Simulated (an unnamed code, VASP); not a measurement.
# Ge (Ge(110)): VASP beside the unnamed code

One calculation is typed for both programs; each brings its own data sets and cutoff. How far apart do they land?

Main program and level: unnamed code; plane waves, with VASP 6.6.1 beside it; band structure at PBE.

## (1) The structure

The cell holds 18 atoms: 18 Ge. Cell: a = 4.012 Å, b = 5.673 Å, c = 32.556 Å, α = 90.0°, β = 90.0°, γ = 90.0°. It derives from Ge. As first built, before any earlier steps moved the atoms (in the runner's words): 9 layers, strained by -2 % in the plane. Vacuum lies along c.

## (2) VASP: band structure, PBE

A single point gives forces, pressure and levels at one fixed geometry, so differences don't come from the geometry; what else differs is listed under the comparison.

Lines of VASP's logs that name or quote its potential files are left out.

INCAR reads:

```
SYSTEM = Ge
PREC = Normal
ENCUT = 320
EDIFF = 1E-06
NELM = 120
ISMEAR = 0
SIGMA = 0.03
LREAL = Auto
ALGO = Fast
GGA = PE
NBANDS = 54
LORBIT = 11
LWAVE = .FALSE.
LCHARG = .TRUE.
KPAR = 2
IDIPOL = 3
LDIPOL = .TRUE.
DIPOL = 0.5 0.5 0.5
LVHAR = .TRUE.
LVACPOTAV = .TRUE.
NEDOS = 1500
```

POSCAR reads:

```
Ge
1.0
    4.0115580061      0.0000000000      0.0000000000
    0.0000000000      5.6731997385      0.0000000000
    0.0000000000      0.0000000000     32.5556239920
Ge
18
Direct
    0.7500000000      0.3736711347      0.7559501381
    0.2500000000      0.6263288653      0.7559501381
    0.2500000000      0.8670965928      0.6917479967
    0.7500000000      0.1329034072      0.6917479967
    0.7500000000      0.3715170757      0.6271753499
    0.2500000000      0.6284829243      0.6271753499
    0.2500000000      0.8723957386      0.5633155340
    0.7500000000      0.1276042614      0.5633155340
    0.7500000000      0.3735987043      0.5000000000
    0.2500000000      0.6264012957      0.5000000000
    0.2500000000      0.8723957386      0.4366844660
    0.7500000000      0.1276042614      0.4366844660
    0.7500000000      0.3715170757      0.3728246501
    0.2500000000      0.6284829243      0.3728246501
    0.2500000000      0.8670965928      0.3082520033
    0.7500000000      0.1329034072      0.3082520033
    0.7500000000      0.3736711347      0.2440498619
    0.2500000000      0.6263288653      0.2440498619
```

KPOINTS reads:

```
Automatic mesh
0
Gamma
6 4 1
0 0 0
```

KPOINTS_OPT reads:

```
Line mode
14
Line-mode
Reciprocal
  0.00000000   0.00000000   0.00000000 GAMMA
  0.50000000   0.00000000   0.00000000 X

  0.50000000   0.00000000   0.00000000 X
  0.50000000   0.50000000   0.00000000 S

  0.50000000   0.50000000   0.00000000 S
  0.00000000   0.50000000   0.00000000 Y

  0.00000000   0.50000000   0.00000000 Y
  0.00000000   0.00000000   0.00000000 GAMMA

  0.00000000   0.00000000   0.00000000 GAMMA
  0.50000000   0.50000000   0.00000000 S
```

The projector-augmented-wave data sets are Ge (PBE family, release 64).

Command:

```sh
$ mpirun -np 4 vasp_std
```

Numbers of over 12 decimals in the logs are rounded to 6 here.

The log of the run:

```text
[banner, memory and clock lines left out]
running    4 mpi-ranks, on    1 nodes
 distrk:  each k-point on    2 cores,    2 groups
 distr:  one band on    1 cores,    2 groups

 POSCAR found type information on POSCAR Ge
 POSCAR found :  1 types and      18 ions
 LDA part: xc-table for (Slater+PW92), standard interpolation
 POSCAR, INCAR and KPOINTS ok, starting setup
 FFT: planning ... GRIDC
 FFT: planning ... GRID_SOFT
 FFT: planning ... GRID
 WAVECAR not read
 entering main loop
       N       E                     dE             d eps       ncg     rms          rms(c)
DAV:   1     0.280299658609E+03    0.28030E+03   -0.18333E+04  1296   0.686E+02
DAV:   2    -0.462906656858E+02   -0.32659E+03   -0.31487E+03  1750   0.146E+02
DAV:   3    -0.768129270529E+02   -0.30522E+02   -0.29950E+02  1562   0.470E+01
DAV:   4    -0.778025250092E+02   -0.98960E+00   -0.98288E+00  1752   0.899E+00
DAV:   5    -0.778288645151E+02   -0.26340E-01   -0.26322E-01  1670   0.140E+00    0.813E+00
RMM:   6    -0.773415787087E+02    0.48729E+00   -0.28593E-01  1421   0.135E+00    0.492E+00
RMM:   7    -0.774128714784E+02   -0.71293E-01   -0.73989E-01  1657   0.212E+00    0.142E+00
RMM:   8    -0.770928769643E+02    0.31999E+00   -0.14957E-01  1588   0.942E-01    0.351E-01
RMM:   9    -0.770990329019E+02   -0.61559E-02   -0.30413E-02  1624   0.460E-01    0.172E-01
RMM:  10    -0.770984263063E+02    0.60660E-03   -0.52543E-03  1652   0.211E-01    0.656E-02
RMM:  11    -0.770987370736E+02   -0.31077E-03   -0.13733E-03  1683   0.101E-01    0.356E-02
RMM:  12    -0.770988996066E+02   -0.16253E-03   -0.71364E-04  1552   0.690E-02    0.164E-02
RMM:  13    -0.770992037398E+02   -0.30413E-03   -0.27087E-04  1651   0.339E-02    0.139E-02
RMM:  14    -0.770993972252E+02   -0.19349E-03   -0.10684E-04  1543   0.220E-02    0.600E-03
RMM:  15    -0.770994939277E+02   -0.96703E-04   -0.46162E-05  1554   0.133E-02    0.301E-03
RMM:  16    -0.770995337221E+02   -0.39794E-04   -0.11772E-05  1381   0.688E-03    0.216E-03
RMM:  17    -0.770995841369E+02   -0.50415E-04   -0.33183E-06  1195   0.346E-03    0.129E-03
RMM:  18    -0.770996199317E+02   -0.35795E-04   -0.43354E-06  1225   0.293E-03    0.725E-04
RMM:  19    -0.770996478369E+02   -0.27905E-04   -0.14217E-06  1049   0.180E-03    0.395E-04
RMM:  20    -0.770996584665E+02   -0.10630E-04   -0.93113E-07   904   0.133E-03    0.133E-04
RMM:  21    -0.770996620127E+02   -0.35461E-05   -0.31183E-07   658   0.851E-04    0.808E-05
RMM:  22    -0.770996626707E+02   -0.65798E-06   -0.67347E-08   507   0.691E-04
|                                                                             |
|           W    W    AA    RRRRR   N    N  II  N    N   GGGG   !!!           |
|           W    W   A  A   R    R  NN   N  II  NN   N  G    G  !!!           |
|           W    W  A    A  R    R  N N  N  II  N N  N  G       !!!           |
|           W WW W  AAAAAA  RRRRR   N  N N  II  N  N N  G  GGG   !            |
|           WW  WW  A    A  R   R   N   NN  II  N   NN  G    G                |
|           W    W  A    A  R    R  N    N  II  N    N   GGGG   !!!           |
|                                                                             |
|     Did not find any points to average over, which means that no vacuum     |
|     field-free region was found. Please increase the size of  your cell     |
|     in the dimension of the dipole correction to obtain accurate            |
|     workfunction values.                                                    |
|                                                                             |

   1 F= -.77099663E+02 E0= -.77095364E+02  d E =-.859704E-02
 Start KPOINTS_OPT (optional k-point list driver)
k-point batch [1-12\70]
       N       E                     dE             ncg
DAV:   1    -0.351041239820E+03   -0.72263E+04     1296
DAV:   2    -0.419297029084E+04   -0.38419E+04     1688
DAV:   3    -0.457098535535E+04   -0.37802E+03     1600
DAV:   4    -0.458383142997E+04   -0.12846E+02     1810
DAV:   5    -0.458408094537E+04   -0.24952E+00     1680
DAV:   6    -0.458408800141E+04   -0.70560E-02     1810
DAV:   7    -0.458408826955E+04   -0.26814E-03     1688
DAV:   8    -0.458408828329E+04   -0.13738E-04     1594
DAV:   9    -0.458408828406E+04   -0.77361E-06     1200
[...]
k-point batch [61-70\70]
       N       E                     dE             ncg
DAV:   1    -0.232511477849E+03   -0.12566E+05     1080
DAV:   2    -0.335432438157E+04   -0.31218E+04     1456
DAV:   3    -0.364126393724E+04   -0.28694E+03     1304
DAV:   4    -0.364967753782E+04   -0.84136E+01     1456
DAV:   5    -0.364987526415E+04   -0.19773E+00     1392
DAV:   6    -0.364988282081E+04   -0.75567E-02     1480
DAV:   7    -0.364988313805E+04   -0.31724E-03     1416
DAV:   8    -0.364988315433E+04   -0.16287E-04     1392
DAV:   9    -0.364988315501E+04   -0.67973E-06     1016
```

Hardware: 4 MPI ranks of Intel Xeon Platinum 8559C (Emerald Rapids), shared host.

From OUTCAR (step 2):

```text
ion  position               nearest neighbor table
   1  0.750  0.374  0.756-   2 2.47   2 2.47   4 2.50
   2  0.250  0.626  0.756-   1 2.47   1 2.47   3 2.50
   3  0.250  0.867  0.692-   2 2.50   6 2.50   4 2.51   4 2.51
   4  0.750  0.133  0.692-   1 2.50   5 2.50   3 2.51   3 2.51
   5  0.750  0.372  0.627-   6 2.48   6 2.48   8 2.50   4 2.50
   6  0.250  0.628  0.627-   5 2.48   5 2.48   7 2.50   3 2.50
   7  0.250  0.872  0.563-   8 2.47   8 2.47  10 2.49   6 2.50
   8  0.750  0.128  0.563-   7 2.47   7 2.47   9 2.49   5 2.50
   9  0.750  0.374  0.500-  10 2.47  10 2.47  12 2.49   8 2.49
  10  0.250  0.626  0.500-   9 2.47   9 2.47  11 2.49   7 2.49
  11  0.250  0.872  0.437-  12 2.47  12 2.47  10 2.49  14 2.50
  12  0.750  0.128  0.437-  11 2.47  11 2.47   9 2.49  13 2.50
  13  0.750  0.372  0.373-  14 2.48  14 2.48  12 2.50  16 2.50
  14  0.250  0.628  0.373-  13 2.48  13 2.48  11 2.50  15 2.50
  15  0.250  0.867  0.308-  18 2.50  14 2.50  16 2.51  16 2.51
  16  0.750  0.133  0.308-  17 2.50  13 2.50  15 2.51  15 2.51
  17  0.750  0.374  0.244-  18 2.47  18 2.47  16 2.50
  18  0.250  0.626  0.244-  17 2.47  17 2.47  15 2.50

  LATTYP: Found a simple orthorhombic cell.
 ALAT       =     4.0115580061
 B/A-ratio  =     1.4142135624
 C/A-ratio  =     8.1154563744

 Subroutine GETGRP returns: Found  8 space group operations
 (whereof  4 operations were pure point group operations)

The static configuration has the point symmetry C_2h.
 The point group associated with its full space group is D_2h.

 Found     12 irreducible k-points:

   k-points           NKPTS =     12   k-points in BZ     NKDIM =     12   number of bands    NBANDS=     54

   dimension x,y,z NGX =    18 NGY =   28 NGZ =  144
   dimension x,y,z NGXF=    36 NGYF=   56 NGZF=  288

   ENCUT  =  320.0 eV  23.52 Ry    4.85 a.u.   5.85  8.27 47.49*2*pi/ulx,y,z

   NELECT =      72.0000    total number of electrons

 k-points in reciprocal lattice and weights: Automatic mesh
   0.00000000  0.00000000  0.00000000       0.042
   0.16666667  0.00000000  0.00000000       0.083
   0.33333333  0.00000000  0.00000000       0.083
   0.50000000  0.00000000  0.00000000       0.042
   0.00000000  0.25000000  0.00000000       0.083
   0.16666667  0.25000000  0.00000000       0.167
   0.33333333  0.25000000  0.00000000       0.167
   0.50000000  0.25000000  0.00000000       0.083
   0.00000000  0.50000000  0.00000000       0.042
   0.16666667  0.50000000  0.00000000       0.083
   0.33333333  0.50000000  0.00000000       0.083
   0.50000000  0.50000000  0.00000000       0.042

 dipolmoment           0.000000      0.000000      0.000000 electrons x Angstroem

 average (electrostatic) potential at core
       1 -36.4959       2 -36.4959       3 -36.7468       4 -36.7468       5 -36.8072
       6 -36.8072       7 -36.7864       8 -36.7864       9 -36.8194      10 -36.8194
      11 -36.7864      12 -36.7864      13 -36.8072      14 -36.8072      15 -36.7468
      16 -36.7468      17 -36.4959      18 -36.4959

 E-fermi :  -0.2784

 k-point     1 :       0.0000    0.0000    0.0000
  band No.  band energies     occupation
    ...
     29      -1.2504      2.00000
     30      -1.1357      2.00000
     31      -0.9677      2.00000
     32      -0.7698      2.00000
     33      -0.3417      1.99715
     34      -0.0572      0.00000
     35      -0.0015      0.00000
     36       0.0839      0.00000
     37       0.1856      0.00000
     38       0.4096      0.00000
    ...

 k-point     2 :       0.1667    0.0000    0.0000
  band No.  band energies     occupation
    ...
     32      -1.4367      2.00000
     33      -1.1390      2.00000
     34      -1.0305      2.00000
     35      -0.3050      1.79066
     36      -0.2684      0.63777
     37      -0.0298      0.00000
     38       0.4787      0.00000
     39       1.2351      0.00000
     40       1.7668      0.00000
     41       1.7727      0.00000
    ...

 k-point     3 :       0.3333    0.0000    0.0000
  band No.  band energies     occupation
    ...
     32      -2.2252      2.00000
     33      -2.0740      2.00000
     34      -1.4984      2.00000
     35      -0.6549      2.00000
     36      -0.5992      2.00000
     37      -0.0739      0.00000
     38       0.1700      0.00000
     39       0.9616      0.00000
     40       1.0428      0.00000
     41       1.6220      0.00000
    ...

  Total        7.4526795      2.1354950      1.3411570      0.0000000      0.0000000      0.0000000
  in kB       16.1159478      4.6178729      2.9001671      0.0000000      0.0000000      0.0000000
  external PRESSURE =       7.8779959 kB  Pullay stress =       0.0000000 kB

  energy-cutoff  :      320.00
  volume of cell :      740.91
      direct lattice vectors                 reciprocal lattice vectors
     4.011558006  0.000000000  0.000000000     0.249279706  0.000000000  0.000000000
     0.000000000  5.673199739  0.000000000     0.000000000  0.176267370  0.000000000
     0.000000000  0.000000000 32.555623992     0.000000000  0.000000000  0.030716659

 POSITION                                       TOTAL-FORCE (eV/Angst)
 -----------------------------------------------------------------------------------
      3.00867      2.11991     24.61043        -0.000000      0.024022      0.014750
      1.00289      3.55329     24.61043         0.000000     -0.024022      0.014750
      1.00289      4.91921     22.52029        -0.000000      0.023039      0.007550
      3.00867      0.75399     22.52029         0.000000     -0.023039      0.007550
      3.00867      2.10769     20.41808        -0.000000     -0.007341      0.009773
      1.00289      3.56551     20.41808        -0.000000      0.007341      0.009773
      1.00289      4.94928     18.33909        -0.000000      0.007766      0.026860
      3.00867      0.72392     18.33909        -0.000000     -0.007766      0.026860
      3.00867      2.11950     16.27781        -0.000000     -0.007616      0.000000
      1.00289      3.55370     16.27781        -0.000000      0.007616      0.000000
      1.00289      4.94928     14.21654        -0.000000      0.007766     -0.026860
      3.00867      0.72392     14.21654        -0.000000     -0.007766     -0.026860
      3.00867      2.10769     12.13754        -0.000000     -0.007341     -0.009773
      1.00289      3.56551     12.13754        -0.000000      0.007341     -0.009773
      1.00289      4.91921     10.03534        -0.000000      0.023039     -0.007550
      3.00867      0.75399     10.03534         0.000000     -0.023039     -0.007550
      3.00867      2.11991      7.94520        -0.000000      0.024022     -0.014750
      1.00289      3.55329      7.94520         0.000000     -0.024022     -0.014750
 -----------------------------------------------------------------------------------
    total drift:                               -0.000000      0.000000      0.000000

  FREE ENERGIE OF THE ION-ELECTRON SYSTEM (eV)
  ---------------------------------------------------
  free  energy   TOTEN  =       -77.0996626707 eV

  energy  without entropy=      -77.0910656291  energy(sigma->0) =      -77.09536415

 vacuum level on the upper side and lower side of the slab         4.509         4.509

 total charge
# of ion       s       p       d       tot
------------------------------------------
    1        1.199   1.081   0.042   2.322
    2        1.199   1.081   0.042   2.322
    3        1.161   1.157   0.054   2.373
    4        1.161   1.157   0.054   2.373
    5        1.150   1.193   0.055   2.398
    6        1.150   1.193   0.055   2.398
    7        1.142   1.214   0.055   2.411
    8        1.142   1.214   0.055   2.411
    9        1.139   1.219   0.057   2.415
   10        1.139   1.219   0.057   2.415
   11        1.142   1.214   0.055   2.411
   12        1.142   1.214   0.055   2.411
   13        1.150   1.193   0.055   2.398
   14        1.150   1.193   0.055   2.398
   15        1.161   1.157   0.054   2.373
   16        1.161   1.157   0.054   2.373
   17        1.199   1.081   0.042   2.322
   18        1.199   1.081   0.042   2.322
--------------------------------------------------
tot         20.881  21.023   0.943  42.847

[... 3 further parts left out ...]
```

The data set Ge keeps the semicore shell frozen, which is cheaper and a little less accurate.

(Continued in part 2 of 2.)

[Lines on the potential files, build, host, timing and source positions are cut from VASP's logs without a mark.]

[Logs are printed without paths, hosts, clocks, repeated set-up lines and the standing remarks that a program may print on its own settings, such as how far it seeks lower states.]

[Hosts, paths, dates, database ids (printed as entryN), source tags and the programs' standing remarks are cut or masked in the printed files.]
